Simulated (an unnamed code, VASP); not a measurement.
## CdO: VASP beside the unnamed code

One calculation is typed for both programs; each brings its own data sets. How far apart do they land? The cell is taken from a series of runs on this material, whose earlier steps may have relaxed, scaled, displaced or heated it; both programs get it as it stands.

Method: plane waves, with VASP 6.6.1 beside it; HSE06, in the unnamed code.

## Step 1: Starting point

The structure is tetragonal, space group I4/mmm (No. 139). Conventional cell: a = 3.350 Å, b = 3.350 Å, c = 4.643 Å, α = 90.00°, β = 90.00°, γ = 90.00°. Nearest to Cd lie 6 O at 2.32 to 2.37 Å. Nearest to O lie 6 Cd at 2.32 to 2.37 Å. Farther neighbours and most contacts between anions are not listed.

## Step 2: unnamed code: single point, HSE06

The unnamed code runs on its PAW soft_1 files.

With cell and atoms fixed, the geometry can't cause a difference; cores, projectors, grids and the points listed under the comparison can.

Contents of input.yaml:

```yaml
crystal:
  lattice:
    - [3.3498973, 0.0, 0.0]
    - [0.0, 3.3498973, 0.0]
    - [0.0, 0.0, 4.6425412197]
  atoms:
    - { symbol: Cd, position: [0.0, 0.0, 0.0] }
    - { symbol: Cd, position: [0.5, 0.5, 0.5] }
    - { symbol: O, position: [0.0, 0.0, 0.5] }
    - { symbol: O, position: [0.5, 0.5, 0.0] }
kpoints:
  mp_grid: { grid: [6, 6, 4] }
scf:
  occupations: { method: fermi_dirac, width: 0.02 }
hamiltonian:
  xc: hse06
  pseudopotentials: { kind: paw, paw: { folder: soft_1 } }
basis:
  ecutwfc: 600
output:
  forces: true
  stress: true
```

Run with:

```console
$ dft run input.yaml --threads 8 --pin off --max-ram 18432MiB --backend cpu --events-out ev --progress --plain --runs-dir out
```

Numbers of over 12 decimals in the logs are rounded to 6 here.

Output:

```text
Warning: output.stress: scf.convergence.dr2_threshold = 1e-7 eV (the SCF's general default) is looser than the 4e-10 eV advised for a printed stress (1e-10 eV for each atom of the cell: 4). What an SCF threshold leaves in a stress goes as its square root, and in the free energy as the threshold itself, and one threshold admits the most on a small cell: [figures from the program's tests cut] Set scf.convergence.dr2_threshold to 4e-10 eV or tighter. The threshold is an SCF's pass mark: one that does not reach it within its budget of iterations ends unconverged, or closes short of it on a stop that the run arms, and scf.convergence.dr2_threshold's page says what that costs each kind of run
Warning: output.stress: scf.exx.energy_threshold = 1e-6 eV is looser than the 4e-8 eV advised for a stress under a hybrid functional (1e-8 eV for each atom of the cell: 4). Every SCF of the exchange loop can meet its threshold on dr2 while the loop round them stops early: no threshold on dr2 bounds what that leaves in the stress. Set scf.exx.energy_threshold to 4e-8 eV or tighter. The threshold is the loop's pass mark: a loop that does not reach it within its budget of cycles ends unconverged, and scf.exx.energy_threshold's page has the law
Engine: dft, aarch64-unknown-linux-gnu
Pseudopotentials: kind: paw
Pseudopotential: Cd, paw, valence charge 20, recommended cutoff 420 eV (normal), soft_1/Cd.paw
Pseudopotential: O, paw, valence charge 6, recommended cutoff 420 eV (normal), soft_1/O.paw
Functional definition: HSE06
  parameter a = 0.25
  parameter omega = 0.11/bohr
  exchange = pbe_x - a*pbe_x_sr(omega) + a*exact_x_sr(omega)
  correlation = pbe_c
Crystal: 4 atoms, lattice volume = 52.098 Å³
Basis set: ecut = 600 eV, 1755 PW (Γ), exchange–correlation on 54×54×80 points (8 copies of the dense FFT grid, shifted against one another)
Bands: 32, of which v1, the nominal top of the filled ones, is band 26 counted from 1 (25 counted from 0)
Symmetry: 32 space group operations
Space group: I4/mmm (ITA 139), of the structure as read, at distance tolerance 3.7e-5 Å
k-points: 30 of 144
Non-local potential: Cd, projectors of the file, l = 0: 3, l = 1: 2, l = 2: 2, l = 3: 1
Non-local potential: O, projectors of the file, l = 0: 2, l = 1: 2, l = 2: 1
PAW form: soft (Blöchl's): semilocal exchange-correlation on the pseudo side does not see the compensation charge
PAW frozen core: Cd, regenerated for the run's functional, and the local potential with it (the file was generated under x = pbe(κ = 0.804, μ = 0.219515), c = pbe(β = 0.066725))
PAW frozen core: O, regenerated for the run's functional, and the local potential with it (the file was generated under x = pbe(κ = 0.804, μ = 0.219515), c = pbe(β = 0.066725))
PAW one-centre angular grid: Cd, 590 points (default); XC on 64 Gauss nodes
PAW one-centre angular grid: O, 110 points (default); XC on 96 Gauss nodes
Initial density: superposition of atomic densities (chi_scale 0.1, normalization cell, long waves kept (reshape's long-wave potential 0.00 eV rms))
Initial wavefunctions: pseudopotential atomic-orbital guess
Functional: x = pbe(κ = 0.804, μ = 0.219515), c = pbe(β = 0.066725), warm-up for x = pbe(κ = 0.804, μ = 0.219515) + 0.25 (exact − pbe) at short range (hse, ω = 0.207870 Å⁻¹), c = pbe(β = 0.066725); HSE06 as pw.x's `hse` composes it (authors' and Libxc's form: `xc: wpbeh`)
SCF iter   1: F=—  HF=-17643.771674 eV  |F-HF|=—  |Δ(HF+E_count)|=         —  Δρ=8.94e-2  dr2=3.03e0  ethr=1.00e-1  ⟨swp⟩=6.2  Hψ=2764  notcnv=0
preconditioner: auto → none  [insulator: Δε(μ)=0.997 eV  Ē_g=14.874 eV  σ=0.020 eV  W_gap=0.76  n_scr=20 (ndim 8)  ℏωp=30.9 eV  f_vac=0.000  D(μ)=0.54/eV (n_scr^D=2)]
iter 2 solved again at ethr=2.04e-4 eV; its pass at ethr=5.83e-3 eV (dr2=1.06e-1 eV) is discarded
SCF iter   2: F=—  HF=-17643.002648 eV  |F-HF|=—  |Δ(HF+E_count)|=   7.69e-1  Δρ=2.58e-2  dr2=1.05e-1  ethr=2.04e-4  ⟨swp⟩=3.1  Hψ=4540  notcnv=0  defer=9
SCF iter   3: F=—  HF=-17642.996192 eV  |F-HF|=—  |Δ(HF+E_count)|=   6.46e-3  Δρ=1.03e-2  dr2=1.81e-2  ethr=2.02e-4  ⟨swp⟩=3.2  Hψ=2347  notcnv=0  defer=7
SCF iter   4: F=—  HF=-17643.004904 eV  |F-HF|=—  |Δ(HF+E_count)|=   8.71e-3  Δρ=3.49e-3  dr2=1.90e-3  ethr=3.47e-5  ⟨swp⟩=2.7  Hψ=1946  notcnv=0  defer=8
SCF iter   5: F=—  HF=-17643.006230 eV  |F-HF|=—  |Δ(HF+E_count)|=   1.33e-3  Δρ=6.11e-4  dr2=7.01e-5  ethr=3.66e-6  ⟨swp⟩=3.0  Hψ=1906  notcnv=0  defer=7
SCF iter   6: F=—  HF=-17643.006288 eV  |F-HF|=—  |Δ(HF+E_count)|=   5.85e-5  Δρ=9.94e-5  dr2=2.52e-6  ethr=1.35e-7  ⟨swp⟩=3.2  Hψ=2257  notcnv=0  defer=6
SCF iter   7: F=—  HF=-17643.006288 eV  |F-HF|=—  |Δ(HF+E_count)|=   3.16e-7  Δρ=7.69e-6  dr2=1.55e-8  ethr=4.85e-9  ⟨swp⟩=3.2  Hψ=2381  notcnv=0  defer=4
SCF iter   8: F=-17643.006288 eV  HF=-17643.006288 eV  |F-HF|=4.66e-10  |Δ(HF+E_count)|=   3.29e-9  Δρ=1.27e-6  dr2=5.85e-10  ethr=2.98e-11  ⟨swp⟩=3.6  Hψ=2188  notcnv=0  defer=1
SCF 1 converged in 8 iterations: F = -17643.006288 eV  dr2 = 5.85e-10
  greatest PAW one-centre occupation: 1.000 electrons in one spin orbital (limit 2), on the Cd atom at site 1 (counted from 0), in its partial waves of l = 1
Initial density: handed on by an earlier stage of this run
Initial wavefunctions: those handed on with the density
Functional: x = pbe(κ = 0.804, μ = 0.219515) + 0.25 (exact − pbe) at short range (hse, ω = 0.207870 Å⁻¹), c = pbe(β = 0.066725); HSE06 as pw.x's `hse` composes it (authors' and Libxc's form: `xc: wpbeh`)
Exchange kernel: α = 0.2500, screened, ω = 0.2079 Å⁻¹, Wigner–Seitz truncation, v(0) = 1044.7854 eV·Å³, q-mesh 6×6×4, nearest image of the exchange supercell L = 18.57 Å, pair-density grid 24×24×30, without the augmentation charges, whose exchange is taken in its separable form by FFT convolution over the k-point mesh (sized by the pseudopotential files, 27×27×40 at the most), smooth part of the exact exchange by density-matrix convolution
Frozen-core exchange: fock
iter 1 solved again at ethr=1.33e-4 eV; its pass at ethr=1.00e-1 eV (dr2=6.92e-2 eV) is discarded
SCF iter   1: F=—  HF=-17649.905077 eV  |F-HF|=—  |Δ(HF+E_count)|=         —  Δρ=1.21e-2  dr2=6.63e-2  ethr=1.33e-4  ⟨swp⟩=3.8  Hψ=4284  notcnv=0
preconditioner: auto → none  [insulator: Δε(μ)=0.772 eV  Ē_g=16.598 eV  σ=0.020 eV  W_gap=1.00  n_scr=20 (ndim 8)  ℏωp=30.9 eV  f_vac=0.001  D(μ)=0.00/eV (n_scr^D=0)]
SCF iter   2: F=—  HF=-17649.910558 eV  |F-HF|=—  |Δ(HF+E_count)|=   5.48e-3  Δρ=6.88e-3  dr2=9.47e-3  ethr=1.17e-4  ⟨swp⟩=3.2  Hψ=2312  notcnv=0
SCF iter   3: F=—  HF=-17649.908700 eV  |F-HF|=—  |Δ(HF+E_count)|=   1.86e-3  Δρ=2.00e-3  dr2=7.89e-4  ethr=1.79e-5  ⟨swp⟩=2.9  Hψ=2000  notcnv=0
SCF iter   4: F=—  HF=-17649.908445 eV  |F-HF|=—  |Δ(HF+E_count)|=   2.55e-4  Δρ=3.61e-4  dr2=4.66e-5  ethr=1.50e-6  ⟨swp⟩=3.1  Hψ=2449  notcnv=0
SCF iter   5: F=-17649.908423 eV  HF=-17649.908424 eV  |F-HF|=1.24e-6  |Δ(HF+E_count)|=   2.14e-5  Δρ=1.09e-4  dr2=1.96e-6  ethr=8.74e-8  ⟨swp⟩=3.1  Hψ=2032  notcnv=0
SCF 2 stopped early in 5 iterations: F = -17649.908423 eV  dr2 = 1.96e-6
  greatest PAW one-centre occupation: 1.002 electrons in one spin orbital (limit 2), on the Cd atom at site 1 (counted from 0), in its partial waves of l = 0
hybrid outer 1: dexx = +2.698e-2 eV, tail = 7.97e-5 eV
Exchange kernel: α = 0.2500, screened, ω = 0.2079 Å⁻¹, Wigner–Seitz truncation, v(0) = 1044.7854 eV·Å³, q-mesh 6×6×4, nearest image of the exchange supercell L = 18.57 Å, pair-density grid 24×24×30, without the augmentation charges, whose exchange is taken in its separable form by FFT convolution over the k-point mesh (sized by the pseudopotential files, 27×27×40 at the most), smooth part of the exact exchange by density-matrix convolution
Frozen-core exchange: fock
SCF iter   1: F=—  HF=-17649.908558 eV  |F-HF|=—  |Δ(HF+E_count)|=         —  Δρ=1.31e-4  dr2=4.53e-6  ethr=7.66e-7  ⟨swp⟩=3.5  Hψ=2164  notcnv=0
preconditioner: auto → none  [insulator: Δε(μ)=0.837 eV  Ē_g=16.562 eV  σ=0.020 eV  W_gap=1.00  n_scr=20 (ndim 8)  ℏωp=30.9 eV  f_vac=0.006  D(μ)=0.00/eV (n_scr^D=0)]
SCF iter   2: F=—  HF=-17649.908559 eV  |F-HF|=—  |Δ(HF+E_count)|=   3.81e-7  Δρ=3.68e-5  dr2=3.18e-7  ethr=8.41e-9  ⟨swp⟩=4.1  Hψ=2785  notcnv=0
SCF iter   3: F=—  HF=-17649.908559 eV  |F-HF|=—  |Δ(HF+E_count)|=   2.13e-7  Δρ=1.94e-5  dr2=8.10e-8  ethr=5.45e-10  ⟨swp⟩=2.7  Hψ=1793  notcnv=0  defer=6
SCF iter   4: F=—  HF=-17649.908559 eV  |F-HF|=—  |Δ(HF+E_count)|=   2.42e-8  Δρ=6.81e-6  dr2=1.63e-8  ethr=1.55e-10  ⟨swp⟩=3.5  Hψ=2436  notcnv=0  defer=1
SCF iter   5: F=-17649.908559 eV  HF=-17649.908559 eV  |F-HF|=1.19e-9  |Δ(HF+E_count)|=   2.04e-9  Δρ=1.83e-6  dr2=1.15e-9  ethr=3.07e-11  ⟨swp⟩=3.4  Hψ=2105  notcnv=0  defer=2
SCF 3 converged in 5 iterations: F = -17649.908559 eV  dr2 = 1.15e-9
  Residual-converged pass: ⟨swp⟩=2.9  Hψ=1986  notcnv=0  max |occ|·‖R‖ = 2.4e-6 eV (tolerance 2.4e-6 eV)  dr2=1.07e-9  dr2_onsite=3.22e-10  max |Δocc| = 2.8e-19
hybrid outer 2: dexx = +8.973e-7 eV, tail = 3.40e-8 eV, Δε = 4.23e-3 eV (about 1.10e-4 eV left of the loop's levels)
hybrid SCF converged: 2 outer / 10 inner (+8 warm-up), last move |dexx| = 8.97e-7 eV, tail = 3.40e-8 eV
Stability not checked: this state was not tested for a lower state beside it, because the functional holds exact exchange (a hybrid, or Hartree-Fock), whose exchange loop this test does not read (fock_operator; see scf.lower_state_search)
Free energy (F): -17649.908559 eV
Frozen-core exchange: fock
Harris-Foulkes:  -17649.908559 eV  (|F-HF|=1.19e-9)
Internal energy: -17649.908559 eV  (E = F + TS)
E sigma→0 (E₀):  -17649.908559 eV
Fermi energy:    12.054382 eV
--- Per-component energies (eV) ---
  E_band       = -845.911611
  E_kinetic    = 1220.983593
  E_local      = -6130.592476  (includes V_loc(G=0)·N_el)
  E_nonlocal   = 346.109961
  E_hartree    = 2823.751767
  E_xc         = -364.823834
  E_vxc        = -455.966602  (∫ρ·V_xc dr)
  E_exx        = -215.401733  (= α·E_x^exact, valence–valence)
  E_paw        = -8411.806758  (= ΣΔE_a)
  E_vpaw       = -1043.150975  (= ΣTr[D̂ρ^β])
  E_aug_tail   = 0.000203  (compensation charges beyond the density's cutoff)
  E_ewald      = -6916.871947
  E_core_change = -1.257341  (= ΣΔE_core)
  E_smearing   = -0.000000  (= −TS)
  E_closure    = 0.000005  (closes the sum)
  Σ components = -17649.908559   (vs F -17649.908559, Δ=0.00e0)
--- Forces (eV/Å), atoms counted from 1 ---
  atom   1  Cd     0.00000000    -0.00000000     0.00000000
  atom   2  Cd     0.00000000     0.00000000     0.00000000
  atom   3  O      0.00000000     0.00000000     0.00000000
  atom   4  O      0.00000000     0.00000000     0.00000000
  max |Σ_I F_I| component: 1.34e-28 eV/Å
--- Stress (GPa, compression-positive) ---
       -0.548415       0.000000       0.000000
       -0.000000      -0.548415       0.000000
        0.000000       0.000000       1.420934
  P = ⅓ Tr σ = 0.1080 GPa (1.080 kbar)
--- Band table (eV; the first three rows and the last of 30) ---
  k-point 0: bands = [... 22 lower, 9.0943, 10.1362, 10.2145, 10.2145, 12.4591, 17.2145]
  k-point 1: bands = [... 22 lower, 9.3720, 9.3720, 10.1520, 10.1520, 14.2432, 17.5583]
  k-point 2: bands = [... 22 lower, 9.8670, 9.8670, 9.8670, 9.8670, 16.7321, 16.7321]
  k-point 29: bands = [... 22 lower, 8.4488, 8.4488, 9.6220, 9.6220, 19.5177, 19.5177]
  guard bands above this table: 4 of the run's 32 bands. The solve was not asked for them (output.publish_guard_bands: true or output.eigenvalues: true publishes all)
```

Together with a second run for the bands (not shown), it took 13 min on 8 threads of Arm Neoverse N1, shared host.

The run ends at a pressure of 0.11 GPa.

(Part 1 of 2 ends here.)

[Lines on the potential files, build, host, timing and source positions are cut from VASP's logs without a mark.]

[Logs are printed without paths, hosts, clocks, repeated set-up lines and the standing remarks that a program may print on its own settings, such as how far it seeks lower states.]

[Hosts, paths, dates, database ids (printed as entryN), source tags and the programs' standing remarks are cut or masked in the printed files.]

[VASP runs that did not converge can be left out without a line of their own.]
